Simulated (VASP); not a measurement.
**From an unnamed-code input to VASP: ScBi (zincblende)**

Unnamed-code input

```yaml
crystal:
  lattice:
    - [0.0, 3.3699133347, 3.3699133347]
    - [3.3699133347, 0.0, 3.3699133347]
    - [3.3699133347, 3.3699133347, 0.0]
  atoms:
    - { symbol: Sc, position: [0.0, 0.0, 0.0] }
    - { symbol: Bi, position: [0.25, 0.25, 0.25] }
kpoints:
  mp_grid: { grid: [6, 6, 6] }
hamiltonian:
  xc: lda
scf:
  occupations: { method: fermi_dirac, width: 0.02 }
relax:
  f_tol: 0.005
  cell: {}
```

Task: Which VASP files do the same job?

Result: 

INCAR

```
ISMEAR = -1
PREC = Accurate
EDIFF = 1E-7
NSW = 40
SIGMA = 0.02
ENCUT = 600
GGA = CA
IBRION = 2
LCHARG = .FALSE.
NBANDS = 20
LREAL = .FALSE.
LASPH = .TRUE.
EDIFFG = -5E-3
LWAVE = .FALSE.
ISIF = 3
NELM = 120
```

KPOINTS

```
KPOINTS created by Atomic Simulation Environment
0
Gamma
6 6 6
0 0 0
```

POSCAR

```
Sc Bi
 1.0000000000000000
     0.0000000000000000    3.3699133347286145    3.3699133347286145
     3.3699133347286145    0.0000000000000000    3.3699133347286145
     3.3699133347286145    3.3699133347286145    0.0000000000000000
 Sc  Bi
   1   1
Cartesian
  0.0000000000000000  0.0000000000000000 -0.0000000000000000
  1.6849566673643070  1.6849566673643070  1.6849566673643070
```

VASP ran with the recommended LDA PAW datasets (26 valence electrons in the cell). Other inputs would serve too.

```tsv
	unnamed code	VASP
relaxed cell vector lengths	4.642, 4.642, 4.642 Å	4.647, 4.647, 4.647 Å
relaxed cell volume	70.72 Å³	70.96 Å³
```

Datasets and cutoffs are each program's own. VASP's cell holds 26 valence electrons and the unnamed code's 26. LDA means the Perdew–Zunger form with relativistic exchange in VASP and the Perdew–Wang form in the unnamed code.

Cost: the LDA relaxation behind this (2 atoms in its input) took 14 s of wall time on one MPI rank of Intel Xeon 6975P-C. Command: `mpirun -np 1 vasp_std`. The host was shared with other jobs, which can slow a run.
